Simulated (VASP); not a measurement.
Calculation: PBEsol GGA, VASP's PBE PAW potentials (set 64) (plane waves; VASP).

VASP input:

KPOINTS:
```
K-points
0
gamma
  6 6 6
0 0 0
```

INCAR:
```
# general
SYSTEM =TlBr
PREC   =Accurate
ENCUT  =520   # plane-wave cut-off (eV)
LREAL  =F   # projection in real space or not
LASPH  =T

# electronic loop
EDIFF  =1E-6
NELM   =100
ALGO   =Normal   # blocked Davidson
LMAXMIX=4   # l cut-off of mixed one-centre charges

# smearing
ISMEAR =0   # Gaussian
SIGMA  =0.05

# functional
GGA    =PS

# ions
IBRION =2   # conjugate gradients
NSW    =60   # most ionic steps
ISIF   =3   # ions, shape and volume
EDIFFG =-0.01

# output
LWAVE  =F
LCHARG =F
```

**POSCAR**
```
TlBr
1.0
  3.9160273299   0.0000000000   0.0000000000
  0.0000000000   3.9160273299   0.0000000000
  0.0000000000   0.0000000000   3.9160273299
Tl Br
1 1
Direct
  0.0000000000   0.0000000000   0.0000000000
  0.5000000000   0.5000000000   0.5000000000
```

POTCAR, in this order: Tl_d Br (PBE.64 set). Program: vasp_std.

The run wrote:

### OSZICAR
```
       N       E                     dE             d eps       ncg     rms          rms(c)
DAV:   1     0.982798303432E+02    0.98280E+02   -0.10067E+04   576   0.125E+03
DAV:   2    -0.224212896849E+01   -0.10052E+03   -0.98447E+02   704   0.254E+02
DAV:   3    -0.621830670503E+01   -0.39762E+01   -0.39710E+01   596   0.446E+01
DAV:   4    -0.624099629394E+01   -0.22690E-01   -0.22689E-01   698   0.416E+00
DAV:   5    -0.624118231214E+01   -0.18602E-03   -0.18602E-03   590   0.358E-01    0.319E+00
DAV:   6    -0.605037437658E+01    0.19081E+00   -0.34479E-01   616   0.352E+00    0.185E+00
DAV:   7    -0.603130405399E+01    0.19070E-01   -0.10448E-01   572   0.169E+00    0.919E-01
DAV:   8    -0.603086268367E+01    0.44137E-03   -0.12658E-02   614   0.863E-01    0.146E-01
DAV:   9    -0.603067620883E+01    0.18647E-03   -0.97774E-04   650   0.208E-01    0.567E-02
DAV:  10    -0.603073448305E+01   -0.58274E-04   -0.15269E-04   596   0.754E-02    0.145E-02
DAV:  11    -0.603073067276E+01    0.38103E-05   -0.20798E-05   584   0.343E-02    0.404E-03
DAV:  12    -0.603073096546E+01   -0.29270E-06   -0.15686E-06   512   0.909E-03
   1 F= -.60307310E+01 E0= -.60307310E+01  d E =-.603073E+01
```

**OUTCAR**
```
------------------------ aborting loop because EDIFF is reached ----------------------------------------
  FORCE on cell =-STRESS in cart. coord.  units (eV):
  Direction    XX          YY          ZZ          XY          YZ          ZX
  --------------------------------------------------------------------------------------
  Total       -0.0171963     -0.0171963     -0.0171963      0.0000000      0.0000000     -0.0000000
  in kB       -0.4587850     -0.4587850     -0.4587850      0.0000000      0.0000000     -0.0000000
  external PRESSURE =      -0.4587850 kB  Pullay stress =       0.0000000 kB
  volume of cell :       60.05
      direct lattice vectors                 reciprocal lattice vectors
     3.916027330  0.000000000  0.000000000     0.255360833  0.000000000  0.000000000
     0.000000000  3.916027330  0.000000000     0.000000000  0.255360833  0.000000000
     0.000000000  0.000000000  3.916027330     0.000000000  0.000000000  0.255360833
  FREE ENERGIE OF THE ION-ELECTRON SYSTEM (eV)
  ---------------------------------------------------
  free  energy   TOTEN  =        -6.0307309655 eV

  energy  without entropy=       -6.0307309655  energy(sigma->0) =       -6.03073097

 reached required accuracy - stopping structural energy minimisation
```
(Selected blocks of OUTCAR.)

### OUTCAR
```
 val. band max:        2.7926319992   @ k =   0.5000   0.0000   0.0000

 cond. band min:       4.3874698940   @ k =   0.5000   0.0000   0.0000


 Fermi energy:         3.0335502508

 k-point     1 :       0.0000    0.0000    0.0000
  band No.  band energies     occupation
      1     -11.2686      2.00000
      2      -7.3819      2.00000
      3      -7.3819      2.00000
      4      -7.1752      2.00000
      5      -7.1752      2.00000
      6      -7.1752      2.00000
      7      -2.0492      2.00000
      8       1.2528      2.00000
      9       1.2528      2.00000
     10       1.2528      2.00000
     11       9.5151      0.00000
     12       9.5151      0.00000
     13      10.1239      0.00000
     14      10.1239      0.00000

 k-point     2 :       0.1667    0.0000    0.0000
  band No.  band energies     occupation
      1     -11.2018      2.00000
      2      -7.3785      2.00000
      3      -7.3435      2.00000
      4      -7.1941      2.00000
      5      -7.1941      2.00000
      6      -7.1735      2.00000
      7      -2.3345      2.00000
      8       1.3826      2.00000
      9       1.3826      2.00000
     10       1.4459      2.00000
     11       7.9501      0.00000
     12       9.6826      0.00000
     13       9.6928      0.00000
     14       9.6928      0.00000

 k-point     3 :       0.3333    0.0000    0.0000
  band No.  band energies     occupation
      1     -11.0607      2.00000
      2      -7.3719      2.00000
      3      -7.2706      2.00000
      4      -7.2313      2.00000
      5      -7.2313      2.00000
      6      -7.1702      2.00000
      7      -2.8689      2.00000
      8       1.6658      2.00000
      9       1.6658      2.00000
     10       2.0812      2.00000
     11       5.7047      0.00000
     12       8.8592      0.00000
     13       8.8592      0.00000
     14      10.1282      0.00000

 k-point     4 :       0.5000    0.0000    0.0000
  band No.  band energies     occupation
...
```

Unless said otherwise, spin-orbit coupling is left out, though it shifts the bands of the heavy elements here.

The compound is TlBr in the CsCl type structure. It was relaxed first, which changed the volume by -5 %. The start is the result of an earlier pass.
